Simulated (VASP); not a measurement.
Level of theory: PBE GGA, VASP's PBE PAW potentials (set 64) (plane waves; VASP).

The input files of a VASP run:

**INCAR**
```
# general
SYSTEM =Pb31Te32
PREC   =Normal
ENCUT  =400
LREAL  =Auto   # projection in real space or not
LASPH  =.TRUE.
ISYM   =0
NELECT =318.0

# electronic loop
EDIFF  =1E-5   # SCF stop (eV)
NELM   =100   # most electronic steps
NELMIN =4
ALGO   =Fast
LMAXMIX=4   # l cut-off of mixed one-centre charges

# smearing
ISMEAR =0
SIGMA  =0.05   # width (eV)

# functional
GGA    =PE   # PBE

# spin
ISPIN  =2
MAGMOM =63*0.0317
NUPDOWN=2

# ions
IBRION =2   # conjugate gradients
NSW    =60   # most ionic steps
ISIF   =2
EDIFFG =-0.03

# output
LWAVE  =.FALSE.
LCHARG =.FALSE.
LORBIT =10
```

**KPOINTS**
```
Automatic mesh
0
Gamma
1 1 1
0 0 0
```

POSCAR:
```
Pb31Te32
1
   13.1200611128     0.0000000000     0.0000000000
    0.0000000000    13.1200611128    -0.0000000000
   -0.0000000000    -0.0000000000    13.1200611128
Te Pb
32 31
Direct
  0.7500000000   0.2500000000   0.2500000000
  0.0000000000   0.5000000000   0.2500000000
  0.0000000000   0.2500000000   0.5000000000
  0.2500000000   0.2500000000   0.2500000000
  0.5000000000   0.5000000000   0.2500000000
  0.7500000000   0.7500000000   0.2500000000
  0.0000000000   0.0000000000   0.2500000000
  0.5000000000   0.2500000000   0.5000000000
  0.7500000000   0.5000000000   0.5000000000
  0.0000000000   0.7500000000   0.5000000000
  0.7500000000   0.2500000000   0.7500000000
  0.0000000000   0.5000000000   0.7500000000
  0.0000000000   0.2500000000   0.0000000000
  0.2500000000   0.7500000000   0.2500000000
  0.5000000000   0.0000000000   0.2500000000
  0.2500000000   0.5000000000   0.5000000000
  0.5000000000   0.7500000000   0.5000000000
  0.7500000000   0.0000000000   0.5000000000
  0.2500000000   0.2500000000   0.7500000000
  0.5000000000   0.5000000000   0.7500000000
  0.7500000000   0.7500000000   0.7500000000
  0.0000000000   0.0000000000   0.7500000000
  0.5000000000   0.2500000000   0.0000000000
  0.7500000000   0.5000000000   0.0000000000
  0.0000000000   0.7500000000   0.0000000000
  0.2500000000   0.0000000000   0.5000000000
  0.2500000000   0.7500000000   0.7500000000
  0.5000000000   0.0000000000   0.7500000000
  0.2500000000   0.5000000000   0.0000000000
  0.5000000000   0.7500000000   0.0000000000
  0.7500000000   0.0000000000   0.0000000000
  0.2500000000   0.0000000000   0.0000000000
  0.5000000000   0.0000000000   0.0000000000
  0.7500000000   0.2500000000   0.0000000000
  0.7500000000   0.0000000000   0.2500000000
  0.0000000000   0.0000000000   0.0000000000
  0.2500000000   0.2500000000   0.0000000000
  0.5000000000   0.5000000000   0.0000000000
  0.7500000000   0.7500000000   0.0000000000
  0.2500000000   0.0000000000   0.2500000000
  0.5000000000   0.2500000000   0.2500000000
  0.7500000000   0.5000000000   0.2500000000
  0.5000000000   0.0000000000   0.5000000000
  0.7500000000   0.2500000000   0.5000000000
  0.7500000000   0.0000000000   0.7500000000
  0.0000000000   0.5000000000   0.0000000000
  0.2500000000   0.7500000000   0.0000000000
  0.0000000000   0.2500000000   0.2500000000
  0.2500000000   0.5000000000   0.2500000000
  0.5000000000   0.7500000000   0.2500000000
  0.0000000000   0.0000000000   0.5000000000
  0.2500000000   0.2500000000   0.5000000000
  0.7500000000   0.7500000000   0.5000000000
  0.2500000000   0.0000000000   0.7500000000
  0.5000000000   0.2500000000   0.7500000000
  0.7500000000   0.5000000000   0.7500000000
  0.0000000000   0.7500000000   0.2500000000
  0.0000000000   0.5000000000   0.5000000000
  0.2500000000   0.7500000000   0.5000000000
  0.0000000000   0.2500000000   0.7500000000
  0.2500000000   0.5000000000   0.7500000000
  0.5000000000   0.7500000000   0.7500000000
  0.0000000000   0.7500000000   0.7500000000
```

POTCAR, in this order: Te Pb (PBE.64 set). Program: vasp_gam.

The resulting files:

### OSZICAR
```
...
RMM:  10    -0.210321331533E+03    0.93887E-02   -0.43268E-01   848   0.635E-01    0.117E+00
RMM:  11    -0.210328358605E+03   -0.70271E-02   -0.10734E-01   937   0.311E-01    0.442E-01
RMM:  12    -0.210328497961E+03   -0.13936E-03   -0.14800E-02   945   0.123E-01    0.322E-01
RMM:  13    -0.210328234102E+03    0.26386E-03   -0.35669E-03   851   0.677E-02    0.160E-01
RMM:  14    -0.210328388594E+03   -0.15449E-03   -0.17971E-03   923   0.416E-02    0.911E-02
RMM:  15    -0.210328374137E+03    0.14457E-04   -0.36679E-04   846   0.212E-02    0.424E-02
RMM:  16    -0.210328384184E+03   -0.10047E-04   -0.21802E-04   732   0.117E-02    0.191E-02
RMM:  17    -0.210328392023E+03   -0.78388E-05   -0.84907E-05   493   0.632E-03
   1 F= -.21032839E+03 E0= -.21029601E+03  d E =-.210328E+03  mag=     2.0000
       N       E                     dE             d eps       ncg     rms          rms(c)
DAV:   1    -0.210380327911E+03   -0.51944E-01   -0.96819E-01   896   0.152E+00    0.435E-01
RMM:   2    -0.210384104819E+03   -0.37769E-02   -0.58665E-02   793   0.365E-01    0.173E-01
RMM:   3    -0.210384979467E+03   -0.87465E-03   -0.10580E-02   851   0.146E-01    0.166E-01
RMM:   4    -0.210385080286E+03   -0.10082E-03   -0.17702E-03   882   0.594E-02    0.104E-01
RMM:   5    -0.210385062530E+03    0.17756E-04   -0.36932E-04   807   0.306E-02    0.359E-02
RMM:   6    -0.210385071875E+03   -0.93451E-05   -0.13947E-04   790   0.163E-02    0.228E-02
RMM:   7    -0.210385074368E+03   -0.24937E-05   -0.29548E-05   508   0.733E-03
   2 F= -.21038507E+03 E0= -.21035397E+03  d E =-.566823E-01  mag=     2.0000
       N       E                     dE             d eps       ncg     rms          rms(c)
DAV:   1    -0.210472489360E+03   -0.87417E-01   -0.87419E+00   768   0.457E+00    0.137E+00
RMM:   2    -0.210502808234E+03   -0.30319E-01   -0.49499E-01   791   0.109E+00    0.500E-01
RMM:   3    -0.210509856321E+03   -0.70481E-02   -0.88545E-02   848   0.436E-01    0.504E-01
RMM:   4    -0.210510784615E+03   -0.92829E-03   -0.15262E-02   890   0.176E-01    0.336E-01
RMM:   5    -0.210510506567E+03    0.27805E-03   -0.30437E-03   796   0.916E-02    0.108E-01
RMM:   6    -0.210510563734E+03   -0.57166E-04   -0.12693E-03   850   0.510E-02    0.702E-02
RMM:   7    -0.210510588141E+03   -0.24408E-04   -0.39094E-04   907   0.225E-02    0.452E-02
RMM:   8    -0.210510602882E+03   -0.14741E-04   -0.90153E-05   623   0.110E-02    0.168E-02
RMM:   9    -0.210510608633E+03   -0.57504E-05   -0.25739E-05   478   0.593E-03
   3 F= -.21051061E+03 E0= -.21048269E+03  d E =-.182217E+00  mag=     2.0000
       N       E                     dE             d eps       ncg     rms          rms(c)
DAV:   1    -0.210403797272E+03    0.10681E+00   -0.34772E+01   768   0.916E+00    0.293E+00
RMM:   2    -0.210530474288E+03   -0.12668E+00   -0.20182E+00   791   0.219E+00    0.102E+00
RMM:   3    -0.210558955962E+03   -0.28482E-01   -0.34363E-01   845   0.874E-01    0.102E+00
RMM:   4    -0.210562457439E+03   -0.35015E-02   -0.59919E-02   890   0.359E-01    0.735E-01
RMM:   5    -0.210560849498E+03    0.16079E-02   -0.11690E-02   808   0.180E-01    0.287E-01
RMM:   6    -0.210560717123E+03    0.13238E-03   -0.49919E-03   817   0.108E-01    0.137E-01
RMM:   7    -0.210560827910E+03   -0.11079E-03   -0.16258E-03   935   0.501E-02    0.921E-02
RMM:   8    -0.210560873661E+03   -0.45751E-04   -0.32480E-04   872   0.217E-02    0.446E-02
RMM:   9    -0.210560903016E+03   -0.29356E-04   -0.10668E-04   717   0.137E-02    0.174E-02
RMM:  10    -0.210560905286E+03   -0.22699E-05   -0.29116E-05   476   0.686E-03
   4 F= -.21056091E+03 E0= -.21053455E+03  d E =-.232513E+00  mag=     2.0000
       N       E                     dE             d eps       ncg     rms          rms(c)
DAV:   1    -0.210552523084E+03    0.83799E-02   -0.38240E+00   800   0.305E+00    0.957E-01
RMM:   2    -0.210567296504E+03   -0.14773E-01   -0.22109E-01   786   0.731E-01    0.340E-01
RMM:   3    -0.210570258567E+03   -0.29621E-02   -0.37486E-02   842   0.292E-01    0.320E-01
RMM:   4    -0.210570683335E+03   -0.42477E-03   -0.67507E-03   884   0.120E-01    0.238E-01
RMM:   5    -0.210570462794E+03    0.22054E-03   -0.13584E-03   786   0.629E-02    0.902E-02
RMM:   6    -0.210570462936E+03   -0.14151E-06   -0.60486E-04   801   0.376E-02    0.446E-02
RMM:   7    -0.210570472246E+03   -0.93105E-05   -0.16929E-04   817   0.170E-02    0.332E-02
RMM:   8    -0.210570473429E+03   -0.11833E-05   -0.35362E-05   508   0.777E-03
   5 F= -.21057047E+03 E0= -.21054401E+03  d E =-.242081E+00  mag=     2.0000
       N       E                     dE             d eps       ncg     rms          rms(c)
DAV:   1    -0.210570362114E+03    0.11013E-03   -0.89577E-02   896   0.466E-01    0.139E-01
RMM:   2    -0.210570713100E+03   -0.35099E-03   -0.53477E-03   781   0.112E-01    0.478E-02
RMM:   3    -0.210570788583E+03   -0.75483E-04   -0.92376E-04   841   0.451E-02    0.470E-02
RMM:   4    -0.210570798463E+03   -0.98804E-05   -0.15080E-04   775   0.183E-02    0.330E-02
RMM:   5    -0.210570796059E+03    0.24039E-05   -0.31058E-05   518   0.939E-03
   6 F= -.21057080E+03 E0= -.21054432E+03  d E =-.242404E+00  mag=     2.0000
       N       E                     dE             d eps       ncg     rms          rms(c)
DAV:   1    -0.210586644938E+03   -0.15846E-01   -0.11118E+00   800   0.163E+00    0.585E-01
RMM:   2    -0.210592068023E+03   -0.54231E-02   -0.71156E-02   774   0.409E-01    0.213E-01
RMM:   3    -0.210593123901E+03   -0.10559E-02   -0.12134E-02   847   0.162E-01    0.180E-01
RMM:   4    -0.210593158361E+03   -0.34460E-04   -0.18049E-03   842   0.658E-02    0.102E-01
RMM:   5    -0.210593144138E+03    0.14222E-04   -0.42152E-04   807   0.327E-02    0.443E-02
RMM:   6    -0.210593155772E+03   -0.11634E-04   -0.15015E-04   787   0.169E-02    0.253E-02
RMM:   7    -0.210593157158E+03   -0.13857E-05   -0.18854E-05   478   0.686E-03
   7 F= -.21059316E+03 E0= -.21056657E+03  d E =-.223611E-01  mag=     2.0000
       N       E                     dE             d eps       ncg     rms          rms(c)
DAV:   1    -0.210593617563E+03   -0.46179E-03   -0.20855E+00   768   0.223E+00    0.814E-01
RMM:   2    -0.210603946817E+03   -0.10329E-01   -0.13397E-01   774   0.560E-01    0.300E-01
RMM:   3    -0.210605926115E+03   -0.19793E-02   -0.22534E-02   846   0.222E-01    0.249E-01
RMM:   4    -0.210605989844E+03   -0.63729E-04   -0.33845E-03   842   0.903E-02    0.136E-01
RMM:   5    -0.210605970917E+03    0.18927E-04   -0.75798E-04   811   0.440E-02    0.666E-02
RMM:   6    -0.210605990788E+03   -0.19871E-04   -0.27322E-04   899   0.230E-02    0.359E-02
RMM:   7    -0.210605994210E+03   -0.34226E-05   -0.37912E-05   532   0.913E-03
   8 F= -.21060599E+03 E0= -.21057925E+03  d E =-.351982E-01  mag=     2.0000
       N       E                     dE             d eps       ncg     rms          rms(c)
DAV:   1    -0.210605991033E+03   -0.24503E-06   -0.62477E-02   864   0.385E-01    0.144E-01
RMM:   2    -0.210606314501E+03   -0.32347E-03   -0.41650E-03   774   0.980E-02    0.531E-02
RMM:   3    -0.210606382065E+03   -0.67564E-04   -0.73759E-04   847   0.392E-02    0.434E-02
RMM:   4    -0.210606385375E+03   -0.33108E-05   -0.11150E-04   747   0.162E-02    0.244E-02
RMM:   5    -0.210606385224E+03    0.15158E-06   -0.23577E-05   479   0.794E-03
   9 F= -.21060639E+03 E0= -.21057961E+03  d E =-.355892E-01  mag=     2.0000
       N       E                     dE             d eps       ncg     rms          rms(c)
DAV:   1    -0.210606046301E+03    0.33907E-03   -0.59162E-02   832   0.375E-01    0.138E-01
RMM:   2    -0.210606341086E+03   -0.29478E-03   -0.38117E-03   774   0.944E-02    0.541E-02
RMM:   3    -0.210606400850E+03   -0.59764E-04   -0.66763E-04   847   0.378E-02    0.428E-02
RMM:   4    -0.210606404102E+03   -0.32524E-05   -0.10313E-04   724   0.156E-02    0.232E-02
RMM:   5    -0.210606404311E+03   -0.20831E-06   -0.20278E-05   471   0.750E-03
  10 F= -.21060640E+03 E0= -.21057960E+03  d E =-.356083E-01  mag=     2.0000
```

**OUTCAR**
```
------------------------ aborting loop because EDIFF is reached ----------------------------------------
  FORCE on cell =-STRESS in cart. coord.  units (eV):
  Direction    XX          YY          ZZ          XY          YZ          ZX
  --------------------------------------------------------------------------------------
  Total       38.6082662     38.6091571     38.6083410     -0.0011959      0.0002003      0.0009173
  in kB       27.3894498     27.3900817     27.3895028     -0.0008484      0.0001421      0.0006508
  external PRESSURE =      27.3896781 kB  Pullay stress =       0.0000000 kB
  volume of cell :     2258.43
      direct lattice vectors                 reciprocal lattice vectors
    13.120061113  0.000000000  0.000000000     0.076219157  0.000000000  0.000000000
     0.000000000 13.120061113  0.000000000     0.000000000  0.076219157  0.000000000
     0.000000000  0.000000000 13.120061113     0.000000000  0.000000000  0.076219157
  FREE ENERGIE OF THE ION-ELECTRON SYSTEM (eV)
  ---------------------------------------------------
  free  energy   TOTEN  =      -210.6064043105 eV

  energy  without entropy=     -210.5527963609  energy(sigma->0) =     -210.57960034

 total charge

# of ion       s       p       d       tot
------------------------------------------
    1        1.370   2.032   0.013   3.415
    2        1.357   2.041   0.013   3.411
    3        1.357   2.041   0.013   3.411
    4        1.370   2.032   0.013   3.415
    5        1.361   2.033   0.015   3.408
    6        1.370   2.032   0.013   3.415
    7        1.359   2.037   0.012   3.409
    8        1.361   2.033   0.015   3.408
    9        1.361   2.033   0.015   3.408
   10        1.357   2.041   0.013   3.411
   11        1.370   2.032   0.013   3.415
   12        1.357   2.041   0.013   3.411
   13        1.359   2.037   0.012   3.409
   14        1.370   2.032   0.013   3.415
   15        1.357   2.041   0.013   3.411
   16        1.361   2.033   0.015   3.408
   17        1.361   2.033   0.015   3.408
   18        1.357   2.041   0.013   3.411
   19        1.370   2.032   0.013   3.415
   20        1.361   2.033   0.015   3.408
   21        1.370   2.032   0.013   3.415
   22        1.359   2.037   0.012   3.409
   23        1.357   2.041   0.013   3.411
   24        1.357   2.041   0.013   3.411
   25        1.359   2.037   0.012   3.409
   26        1.357   2.041   0.013   3.411
   27        1.370   2.032   0.013   3.415
   28        1.357   2.041   0.013   3.411
   29        1.357   2.041   0.013   3.411
   30        1.357   2.041   0.013   3.411
   31        1.359   2.037   0.012   3.409
   32        1.359   2.037   0.012   3.409
   33        1.805   0.953   0.122   2.880
   34        1.802   0.932   0.117   2.851
   35        1.802   0.932   0.117   2.851
   36        1.804   0.950   0.121   2.875
   37        1.802   0.932   0.117   2.851
   38        1.801   0.987   0.120   2.907
   39        1.802   0.932   0.117   2.851
   40        1.802   0.932   0.117   2.851
   41        1.800   0.935   0.116   2.851
   42        1.800   0.935   0.116   2.851
   43        1.801   0.987   0.120   2.907
   44        1.800   0.935   0.116   2.851
   45        1.802   0.932   0.117   2.851
   46        1.805   0.953   0.122   2.880
   47        1.802   0.932   0.117   2.851
   48        1.802   0.932   0.117   2.851
   49        1.800   0.935   0.116   2.851
   50        1.800   0.935   0.116   2.851
   51        1.805   0.953   0.122   2.880
   52        1.800   0.935   0.116   2.851
   53        1.800   0.935   0.116   2.851
   54        1.802   0.932   0.117   2.851
   55        1.800   0.935   0.116   2.851
   56        1.800   0.935   0.116   2.851
   57        1.802   0.932   0.117   2.851
   58        1.801   0.987   0.120   2.907
   59        1.800   0.935   0.116   2.851
   60        1.802   0.932   0.117   2.851
   61        1.800   0.935   0.116   2.851
   62        1.800   0.935   0.116   2.851
   63        1.802   0.932   0.117   2.851
--------------------------------------------------
tot         99.415  94.334   4.070 197.818

 magnetization (x)

# of ion       s       p       d       tot
------------------------------------------
    1        0.015   0.010   0.000   0.024
    2        0.000   0.009   0.001   0.010
    3        0.000   0.009   0.001   0.010
    4        0.015   0.010   0.000   0.024
    5        0.000   0.007   0.001   0.008
    6        0.015   0.010   0.000   0.024
    7        0.000   0.013   0.001   0.014
    8        0.000   0.007   0.001   0.008
    9        0.000   0.007   0.001   0.008
   10        0.000   0.009   0.001   0.010
   11        0.015   0.010   0.000   0.024
   12        0.000   0.009   0.001   0.010
   13        0.000   0.013   0.001   0.014
   14        0.015   0.010   0.000   0.024
   15        0.000   0.009   0.001   0.010
   16        0.000   0.007   0.001   0.008
   17        0.000   0.007   0.001   0.008
   18        0.000   0.009   0.001   0.010
...
```
(Selected blocks of OUTCAR.)

**CONTCAR**
```
Pb31Te32
   1.00000000000000
    13.1200611128000002    0.0000000000000000    0.0000000000000000
     0.0000000000000000   13.1200611128000002    0.0000000000000000
     0.0000000000000000    0.0000000000000000   13.1200611128000002
  Te              Pb
    32    31
Direct
     0.7501580835192404    0.2498437026651692    0.2498435946267407
     0.0000029609520376    0.5000015727389564    0.2462383187632368
     0.0000039830127983    0.2462385482336473    0.5000006206893584
     0.2498407361670396    0.2498421372308109    0.2498436226389454
     0.4999979293784466    0.4999984675427179    0.2399324864582396
     0.7501591659533493    0.7501590133835455    0.2498430886728828
     0.0000017596517074    0.0000063019557727    0.2481579673251430
     0.4999953153874372    0.2399309549085534    0.5000007529844150
     0.7600720597828575    0.5000004576057790    0.5000015038126905
     0.0000005146814186    0.7537672800195482    0.5000011473120184
     0.7501585944165181    0.2498439618857975    0.7501585001420229
     0.0000015851980448    0.4999982029300891    0.7537673052494859
     0.0000031155304027    0.2481587069562381    0.9999997468287640
     0.2498421188241643    0.7501587257466933    0.2498437458528101
     0.4999989929793380    0.0000033953454865    0.2462364753867882
     0.2399303757593500    0.5000006583384808    0.4999976380499680
     0.4999952834919127    0.7600716254273784    0.5000005982951871
     0.7537675475344729    0.9999966592608175    0.5000031920109369
     0.2498402188758072    0.2498434121255046    0.7501596089677005
     0.4999994440777573    0.4999984478239514    0.7600713581443247
     0.7501597806153846    0.7501603816666219    0.7501579904842294
     0.9999995248071248    0.0000013924614392    0.7518431431065383
     0.4999957998631039    0.2462365214932353    0.9999975835220741
     0.7537674090489811    0.5000004139847635    0.0000065111599789
     0.0000020626466641    0.7518450240956730    0.0000026502485042
     0.2462338168467194    0.0000078593668587    0.4999979969910034
     0.2498436501053787    0.7501587328942786    0.7501591336586505
     0.4999987498426743    0.9999995633685531    0.7537665326228402
     0.2462350046703470    0.5000038921250868    0.9999969398075499
     0.4999984505953610    0.7537653178934659    0.0000045989041029
     0.7518434337671838    0.9999973166384255    0.0000058731814776
     0.2481562854864495    0.0000070757178192    0.9999992304948678
     0.5000009894896348    0.0000002904043821    0.0000018290269277
     0.7470300905138755    0.2529742148658867    0.9999970554164894
     0.7470291542565203    0.0000008026272543    0.2529674668534941
     0.0000039535991039    0.0000005657705285    0.9999985575952721
     0.2529703077005978    0.2529649782204053    0.0000043488454578
     0.4999951277750467    0.5000004749490339    0.0000013189759397
     0.7470273853583886    0.7470295075437081    0.9999995610077519
     0.2529716748649258    0.9999972106723385    0.2529758802245776
     0.4999935667921263    0.2551672153654810    0.2551717267420146
     0.7448352814023069    0.4999961066187808    0.2551579822606214
     0.5000020993298206    0.0000020313955257    0.4999974585344240
     0.7448355843188903    0.2551730270282414    0.4999999366648556
     0.7470285807291615    0.0000015435103239    0.7470207494812916
     0.9999984644496952    0.4999977508382585    0.9999955549906344
     0.2529680917898039    0.7470205567844463    0.0000021461390680
     0.0000051959505052    0.2529638651586774    0.2529708202210951
     0.2551641910984213    0.4999934166525072    0.2551717196514591
     0.4999931061127925    0.7448305143451021    0.2551585887218581
     0.9999999033677399    0.0000011215602047    0.4999987581062166
     0.2551607988327277    0.2551529500937601    0.5000005856921769
     0.7448384587501007    0.7448347470754656    0.4999980609413927
     0.2529734007286783    0.0000025680765852    0.7470293919074247
     0.4999966416970409    0.2551676990804242    0.7448406403045478
     0.7448394458546121    0.5000007762377463    0.7448278741143123
     0.9999981512953086    0.7470217418019489    0.2529696592905854
     0.9999999336346160    0.4999996460414601    0.4999906528032618
     0.2551647726214366    0.7448215380037158    0.4999938850075355
     0.0000089902089482    0.2529739271791885    0.7470290283973864
     0.2551656793021570    0.4999977586739544    0.7448364459451676
     0.4999949720423486    0.7448338342561371    0.7448257436588716
     0.0000022526631953    0.7470318953373695    0.7470271160844117
```

The cell is charged, with a uniform compensating background. The supercell is sampled at Γ alone, which is coarse: total energies, pressure and levels can be off, energies of defects by several tenths of an eV.

The cell is a supercell with a defect, built from PbTe (rock salt): vac_Pb, charge -2. NUPDOWN=2 holds it in a triplet, an excited state: the doubly negative Pb vacancy has a closed-shell singlet ground state, so the energy and relaxed positions here aren't those of the ground state.
